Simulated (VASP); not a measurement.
# GeH₂: screened Coulomb integrals of an active space by constrained RPA, by functional

GeH₂, molecule in box, 3 atoms in the cell.

| Functional | Screened Coulomb integral, mean over all pairs of target states (eV) | Bare Coulomb integral, mean over all pairs (eV) | Screened exchange between different states, mean (eV) | Bare exchange between different states, mean (eV) | Time (s) |
|---|---|---|---|---|---|
| PBE | 7.64 | 8.99 | 0.46 | 0.71 | 58 |
| LDA | 7.67 | 9.04 | 0.46 | 0.70 | 50 |
| r2SCAN | 7.85 | 9.11 | 0.50 | 0.74 | 195 |
| PBE0 | 7.73 | 8.85 | 0.49 | 0.71 | 119 |

## Input of the first row

INCAR.step1:
```
ENCUT = 420
PREC = Accurate
ISMEAR = -1
SIGMA = 0.02
LASPH = T
EDIFF = 1E-7
GGA = PE
ALGO = Normal
NELM = 150
LWAVE = T
LCHARG = F
```

INCAR.step2, as INCAR.step1 but for:
```
- NELM = 150
+ NELM = 40
+ NELMIN = 12
+ NBANDS = 339
+ LOPTICS = T
```

INCAR.step3:
```
ENCUT = 420
PREC = Accurate
ISMEAR = -1
SIGMA = 0.02
LASPH = T
GGA = PE
ALGO = CRPA
NBANDS = 344
ENCUTGW = 80
PRECFOCK = Fast
LOCALIZED_BASIS = BLOCH
LWAVE = F
LCHARG = F
NCRPA_BANDS = 8 9
NTARGET_STATES = 8 9
```

KPOINTS:
```
k-points
0
Gamma
  1 1 1
```

POSCAR:
```
GeH2
1.0
   10.3500000000      0.0000000000      0.0000000000
    0.0000000000     10.8900000000      0.0000000000
    0.0000000000      0.0000000000      9.7700000000
Ge H
1 2
Direct
    0.4346328500      0.5557989000      0.4604554800
    0.5653671500      0.5868824600      0.5395445200
    0.4691449300      0.4131175400      0.4623387900
```

Commands (each step's output is kept before the next begins):
```
cat potpaw_PBE.64/Ge_d_GW/POTCAR potpaw_PBE.64/H_GW/POTCAR > POTCAR
cp INCAR.step1 INCAR
mpirun -np 8 vasp_std > vasp.out
cp INCAR.step2 INCAR
mpirun -np 8 vasp_std > vasp.out
cp INCAR.step3 INCAR
mpirun -np 8 vasp_std > vasp.out
```

Changes of the last row against the first:
```
(all steps)
+ LHFCALC = True
+ AEXX = 0.25
```

VASP 6.6.1 took 58 s on 8 cores (Intel Xeon 6975P-C (Granite Rapids)), a shared host.
